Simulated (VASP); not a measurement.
```
MgO
1.0
    0.00000     2.10359     2.06339
    2.13099     0.00000     2.06339
    2.13099     2.10359     0.00000
Mg O
1 1
Cartesian
  0.00000   0.00000   0.00000
  2.21906   2.10359   2.06339
```

Method: PBE GGA, VASP's PBE PAW potentials (set 64) (plane waves; VASP). Numerical set-up: 520 eV cut-off, 10×10×10 Γ-centred mesh, Gaussian smearing of 0.050 eV, potentials Mg O.

Give the stress tensor in GPa (positive for a compressed cell).

```
5.00  0.00  0.00
0.00  5.07  0.00
0.00  0.00  9.67
```
The pressure is its mean diagonal, 6.58 GPa.

The compound is MgO in the rock salt structure. The cell was not relaxed at this level, atoms are displaced from their ideal sites.
